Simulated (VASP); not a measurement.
# NbMoN (an interface model) in VASP: relaxation of the atoms with PBEsol

Aim: the relaxation of the atoms of NbMoN (an interface model) with PBEsol.

Everything below comes from runs of VASP 6.6.1. Logs are shortened: lines on timing, memory, paths and dates and some standing lists are left out, and cuts for length are marked.

## (1) The crystal as given

The cell holds a interface, 12 atoms: a = 3.095 Å, b = 3.095 Å, c = 25.509 Å, α = 90.00°, β = 90.00°, γ = 90.00°.

The cell was built by a generator and needn't be a form met in nature.

## (2) Relaxation of the atoms, PBEsol

File INCAR:

```
SYSTEM = NbMoN
  PREC = Accurate
  ENCUT = 520
  EDIFF = 1E-6
  ISMEAR = 1
  SIGMA = 0.1
  LREAL = .False.
  LASPH = .True.
  NELM = 120
  ALGO = Fast
  ISIF = 2
  LWAVE = .False.
  LCHARG = .False.
  LDIPOL = .True.
  IDIPOL = 3
  DIPOL = 0.5 0.5 0.467
  GGA = PS
  IBRION = 2
  NSW = 90
  EDIFFG = -0.02
  KPAR = 4
```

File KPOINTS:

```
regular mesh
0
Gamma
  11 11 1
  0 0 0
```

File POSCAR:

```
NbMoN
1.0
    3.0953599700      0.0000000000      0.0000000000
    0.0000000000      3.0953599700      0.0000000000
    0.0000000000      0.0000000000     25.5093316900
Nb N Mo
4 4 4
Selective dynamics
Direct
    0.0000000000      0.0000000000      0.2352080400  F F F
    0.5000000000      0.5000000000      0.3210099800  T T T
    1.0000000000      1.0000000000      0.4068119100  T T T
    0.5000000000      0.5000000000      0.4926138500  T T T
    0.5000000000      0.5000000000      0.2352080400  F F F
    0.0000000000      1.0000000000      0.3210099800  T T T
    0.5000000000      0.5000000000      0.4068119100  T T T
    0.0000000000      1.0000000000      0.4926138500  T T T
    0.0000000000      0.0000000000      0.5788568000  T T T
    0.5000000000      0.5000000000      0.6408338800  T T T
    1.0000000000      0.0000000000      0.7028109600  T T T
    0.5000000000      0.5000000000      0.7647919600  T T T
```

Potentials or basis: VASP PAW PBE potentials, release 64 (Nb_sv, N, Mo_sv).

Launch:

```sh
$ cat potpaw_PBE.64/Nb_sv/POTCAR potpaw_PBE.64/N/POTCAR potpaw_PBE.64/Mo_sv/POTCAR > POTCAR
$ mpirun -np 4 vasp_std > vasp.out
```

OUTCAR:

```text
SYSTEM = NbMoN
   PREC = Accurate
   ENCUT = 520
   EDIFF = 1E-6
   ISMEAR = 1
   LREAL = .False.
   LASPH = .True.
   NELM = 120
   ISIF = 2
   GGA = PS
   IBRION = 2
   NSW = 90
   EDIFFG = -0.02

 ion  position               nearest neighbor table
   1  0.000  0.000  0.235-   5 2.19   5 2.19   5 2.19   5 2.19   6 2.19
   2  0.500  0.500  0.321-   7 2.19   6 2.19   6 2.19   6 2.19   6 2.19   5 2.19
   3  0.000  0.000  0.407-   6 2.19   7 2.19   7 2.19   7 2.19   7 2.19   8 2.19
   4  0.500  0.500  0.493-   8 2.19   8 2.19   8 2.19   8 2.19   7 2.19   9 3.10   9 3.10   9 3.10
                             9 3.10
   5  0.500  0.500  0.235-   1 2.19   1 2.19   1 2.19   1 2.19   2 2.19
   6  0.000  0.000  0.321-   3 2.19   2 2.19   2 2.19   2 2.19   2 2.19   1 2.19
   7  0.500  0.500  0.407-   2 2.19   3 2.19   3 2.19   3 2.19   3 2.19   4 2.19
   8  0.000  0.000  0.493-   4 2.19   4 2.19   4 2.19   4 2.19   3 2.19   9 2.20
   9  0.000  0.000  0.579-   8 2.20  10 2.70  10 2.70  10 2.70  10 2.70   4 3.10   4 3.10   4 3.10
                             4 3.10  11 3.16
  10  0.500  0.500  0.641-  11 2.70  11 2.70  11 2.70  11 2.70   9 2.70   9 2.70   9 2.70   9 2.70
                            12 3.16
  11  0.000  0.000  0.703-  10 2.70  10 2.70  10 2.70  10 2.70  12 2.70  12 2.70  12 2.70  12 2.70
                             9 3.16
  12  0.500  0.500  0.765-  11 2.70  11 2.70  11 2.70  11 2.70  10 3.16

  LATTYP: Found a simple tetragonal cell.
 ALAT       =     3.0953599700
 C/A-ratio  =     8.2411518974

  Lattice vectors:

 A1 = (   3.0953599700,   0.0000000000,   0.0000000000)
 A2 = (   0.0000000000,   3.0953599700,   0.0000000000)
 A3 = (   0.0000000000,   0.0000000000,  25.5093316900)

Analysis of symmetry for initial positions (statically):
=====================================================================
 Subroutine PRICEL returns:
 Original cell was already a primitive cell.

 Routine SETGRP: Setting up the symmetry group for a
 simple tetragonal supercell.

 Subroutine GETGRP returns: Found  8 space group operations
 (whereof  8 operations were pure point group operations)
 out of a pool of 16 trial point group operations.

The static configuration has the point symmetry C_4v.

Analysis of symmetry for dynamics (positions and initial velocities):
=====================================================================
 Subroutine PRICEL returns:
 Original cell was already a primitive cell.

 Routine SETGRP: Setting up the symmetry group for a
 simple tetragonal supercell.

 Subroutine GETGRP returns: Found  8 space group operations
 (whereof  8 operations were pure point group operations)
 out of a pool of 16 trial point group operations.

The dynamic configuration has the point symmetry C_4v.

Analysis of constrained symmetry for selective dynamics:
=====================================================================
 Subroutine PRICEL returns:
 Original cell was already a primitive cell.

 Routine SETGRP: Setting up the symmetry group for a
 simple tetragonal supercell.

 Subroutine GETGRP returns: Found  8 space group operations
 (whereof  8 operations were pure point group operations)
 out of a pool of 16 trial point group operations.

The constrained configuration has the point symmetry C_4v.

 Subroutine INISYM returns: Found  8 space group operations
 (whereof  8 operations are pure point group operations),
 and found     1 'primitive' translations

----------------------------------------------------------------------------------------

                                     Primitive cell

  volume of cell :     244.4114

  direct lattice vectors                    reciprocal lattice vectors
     3.095359970  0.000000000  0.000000000     0.323064202  0.000000000  0.000000000
     0.000000000  3.095359970  0.000000000     0.000000000  0.323064202  0.000000000
     0.000000000  0.000000000 25.509331690     0.000000000  0.000000000  0.039201341

  length of vectors
     3.095359970  3.095359970 25.509331690     0.323064202  0.323064202  0.039201341

  position of ions in fractional coordinates (direct lattice)
     0.000000000  0.000000000  0.235208040
     0.500000000  0.500000000  0.321009980
     0.000000000  0.000000000  0.406811910
     0.500000000  0.500000000  0.492613850
[... 71 lines left out ...]
  0.454545  0.363636  0.000000      8.000000
  0.454545  0.454545  0.000000      4.000000
   k-points           NKPTS =     21   k-points in BZ     NKDIM =     21   number of bands    NBANDS=     76
   number of dos      NEDOS =    301   number of ions     NIONS =     12
   total plane-waves  NPLWV = 110592
   dimension x,y,z NGX =    24 NGY =   24 NGZ =  192
   dimension x,y,z NGXF=    48 NGYF=   48 NGZF=  384
   ions per type =               4   4   4
   NGX,Y,Z   is equivalent  to a cutoff of  12.89, 12.89, 12.51 a.u.
   NGXF,Y,Z  is equivalent  to a cutoff of  25.78, 25.78, 25.03 a.u.
 SYSTEM =  NbMoN
   PREC   = accura    normal or accurate (medium, high low for compatibility)
   ISTART =      0    job   : 0-new  1-cont  2-samecut
   ICHARG =      2    charge: 1-file 2-atom 10-const
   ISPIN  =      1    spin polarized calculation?
   LNONCOLLINEAR =      F non collinear calculations
   LSORBIT =      F    spin-orbit coupling
   LASPH  =      T    aspherical Exc in radial PAW
   ENCUT  =  520.0 eV  38.22 Ry    6.18 a.u.   5.76  5.76 47.43*2*pi/ulx,y,z
   NELM   =    120;   NELMIN=  2; NELMDL= -5     # of ELM steps
   EDIFF  = 0.1E-05   stopping-criterion for ELM
   LREAL  =      F    real-space projection
   EDIFFG = -.2E-01   stopping-criterion for IOM
   NSW    =     90    number of steps for IOM
   IBRION =      2    ionic relax: 0-MD 1-quasi-New 2-CG
   NFREE  =      1    steps in history (QN), initial steepest desc. (CG)
   ISIF   =      2    stress and relaxation
   ISYM   =      2    0-nonsym 1-usesym 2-fastsym
   POTIM  = 0.5000    time-step for ionic-motion
   TEBEG  =    0.0;   TEEND  =   0.0 temperature during run
   PSTRESS=    0.0 pullay stress
   NELECT =     128.0000    total number of electrons
   NUPDOWN=      -1.0000    fix difference up-down
   EMIN   =  10.00;   EMAX   =-10.00  energy-range for DOS
   EFERMI =   0.00;   METHOD = LEGACY
   ISMEAR =     1;   SIGMA  =   0.10  broadening in eV -4-tet -1-fermi 0-gaus
   EFERMI_NEDOS =   21; number of points for ismear=-14 and -15
   IALGO  =     68    algorithm
   IMIX   =      4    mixing-type and parameters
     AMIX     =   0.40;   BMIX     =  1.00
     AMIX_MAG =   1.60;   BMIX_MAG =  1.00
  volume/ion in A,a.u.               =      20.37       137.45
  Fermi-wavevector in a.u.,A,eV,Ry     =   1.319586  2.493656 23.691921  1.741307
  Thomas-Fermi vector in A             =   2.449473
   LORBIT       =      0    0 simple, 1 ext, 2 COOP (PROOUT), +10 PAW based schemes
   GGA     = PS    functional components
   LHFCALC =     F    Hartree Fock is set to
   AEXX    =    0.0000 exact exchange contribution
   IVDW    =     0    specifies the selected vdW correction
   LEPSILON=     F    determine dielectric tensor
   LRPA    =     F    only Hartree local field effects (RPA)
 conjugate gradient relaxation of ions
 non-spin polarized calculation
 RMM-DIIS sequential band-by-band and
 Methfessel and Paxton  Order N= 1 SIGMA  =   0.10
  energy-cutoff  :      520.00
  volume of cell :      244.41
 maximum number of plane-waves:      6612
 NGX is ok and might be reduce to    24
   NGX = 11   NGY = 11   NGZ = 95

--------------------------------------- Ionic step        1  -------------------------------------------

 number of electron     127.9999987 magnetization

 Free energy of the ion-electron system (eV)
  ---------------------------------------------------
  ext. energy  EPLUGINS =         0.00000000
  ---------------------------------------------------
  free energy    TOTEN  =      -131.06303896 eV

  energy without entropy =     -131.05254337  energy(sigma->0) =     -131.05954043

------------------------ aborting loop because EDIFF is reached ----------------------------------------

  FORCE on cell =-STRESS in cart. coord.  units (eV):
  Direction    XX          YY          ZZ          XY          YZ          ZX
  --------------------------------------------------------------------------------------
  -------------------------------------------------------------------------------------
  Total       -7.9657864     -7.9657864    -11.2276867      0.0000000      0.0000000      0.0000000
  in kB      -52.2177118    -52.2177118    -73.6002797      0.0000000      0.0000000      0.0000000
  external PRESSURE =     -59.3452344 kB  Pullay stress =       0.0000000 kB
[... 119 lines left out ...]
  FREE ENERGIE OF THE ION-ELECTRON SYSTEM (eV)
  ---------------------------------------------------
  free  energy   TOTEN  =      -131.4427801157 eV

  energy  without entropy=     -131.4417985240  energy(sigma->0) =     -131.44245292

 dipolmoment           0.000000      0.000000     -0.047893 electrons x Angstroem

[... ionic steps 4 to 24 ...]

--------------------------------------- Ionic step       25  -------------------------------------------

 number of electron     127.9999985 magnetization

------------------------ aborting loop because EDIFF is reached ----------------------------------------
[... 87 lines left out ...]
--------------------------------------- Ionic step       27  -------------------------------------------

 number of electron     127.9999985 magnetization

 dipolmoment           0.000000      0.000000      0.037055 electrons x Angstroem

 Free energy of the ion-electron system (eV)
  ---------------------------------------------------
  ext. energy  EPLUGINS =         0.00000000
  ---------------------------------------------------
  free energy    TOTEN  =      -131.80789674 eV

  energy without entropy =     -131.80664535  energy(sigma->0) =     -131.80747961

 E-fermi :   6.5314     XC(G=0):  -8.9148

 val. band max:        6.5230443808   @ k =   0.0000   0.0000   0.0000
 cond. band min:       6.5454120765   @ k =   0.2727   0.1818   0.0000
 fundamental gap:      0.0223676957
 Fermi energy:         6.5314484505

 k-point     1 :       0.0000    0.0000    0.0000
  band No.  band energies     occupation
      1     -54.3715      2.00000
      2     -54.1767      2.00000
      3     -53.9744      2.00000
      4     -53.7412      2.00000
      5     -49.6963      2.00000
      6     -49.6476      2.00000
[... 1648 lines left out ...]
     75       9.2813      0.00000
     76       9.4060      0.00000

------------------------ aborting loop because EDIFF is reached ----------------------------------------

 vacuum level on the upper side and lower side of the slab       (xc-potential included)        -0.145        -0.713

  FORCE on cell =-STRESS in cart. coord.  units (eV):
  Direction    XX          YY          ZZ          XY          YZ          ZX
  --------------------------------------------------------------------------------------
  -------------------------------------------------------------------------------------
  Total       -5.5244187     -5.5244187     -0.1584284      0.0000000      0.0000000      0.0000000
  in kB      -36.2139386    -36.2139386     -1.0385373      0.0000000      0.0000000      0.0000000
  external PRESSURE =     -24.4888048 kB  Pullay stress =       0.0000000 kB
[... 27 lines left out ...]
  FREE ENERGIE OF THE ION-ELECTRON SYSTEM (eV)
  ---------------------------------------------------
  free  energy   TOTEN  =      -131.8078967432 eV

  energy  without entropy=     -131.8066453535  energy(sigma->0) =     -131.80747961

 reached required accuracy - stopping structural energy minimisation

 vacuum level on the upper side and lower side of the slab         9.946         9.366
```

Run time: 63 min. Hardware: 4 MPI ranks of Intel Xeon Platinum 8559C (Emerald Rapids), shared host; peak memory 0.62 GiB.

Results:

```
Free energy               : -131.8079 eV
Energy gained by relaxing : 62.1 meV/atom
Ionic steps               : 27
Band gap on the k mesh    : none (metal or under the smearing width)
```

Step by step:
```
step  energy change (eV)  largest force (eV/Å)  pressure (GPa)
   1              0.0000                2.4792           -5.93
   2             -0.3641                2.1259           -5.30
   3             -0.3797                2.0137           -5.04
   4             -0.5185                1.5865           -4.94
   5             -0.5784                1.3415           -4.13
   6             -0.6407                1.2509           -4.62
   7             -0.6422                1.2415           -4.58
   8             -0.6840                1.1953           -4.65
   9             -0.6847                1.1808           -4.65
  10             -0.7054                1.2562           -4.37
  11             -0.7105                1.3152           -4.11
  12             -0.7192                1.3680           -3.82
  13             -0.7192                1.3671           -3.83
  14             -0.7239                1.3762           -3.77
  15             -0.7244                1.3801           -3.75
  16             -0.7286                1.3622           -3.57
  17             -0.7307                1.3376           -3.33
  18             -0.7332                1.3192           -3.23
  19             -0.7388                1.2654           -2.94
  20             -0.7415                1.1553           -2.35
  21             -0.7419                1.1872           -2.51
  22             -0.7440                1.1597           -2.43
  23             -0.7440                1.1604           -2.44
  24             -0.7447                1.1688           -2.45
  25             -0.7448                1.1714           -2.46
  26             -0.7448                1.1711           -2.45
  27             -0.7449                1.1659           -2.45
```

Final structure:
```xyz
12
Lattice="3.0954 0.0000 0.0000 0.0000 3.0954 0.0000 0.0000 0.0000 25.5093" Properties=species:S:1:pos:R:3 pbc="T T T"
Nb    0.0000    0.0000    6.0000
Nb    1.5477    1.5477    8.2413
Nb    0.0000    0.0000   10.2796
Nb    1.5477    1.5477   12.7198
N     1.5477    1.5477    6.0000
N     0.0000    0.0000    8.0545
N     1.5477    1.5477   10.4909
N     0.0000    0.0000   12.4732
Mo    0.0000    0.0000   14.5804
Mo    1.5477    1.5477   16.0989
Mo    0.0000    0.0000   17.7323
Mo    1.5477    1.5477   19.1232
```

Caveat: the PAW data sets were made with another functional, which shifts forces and pressure a little.
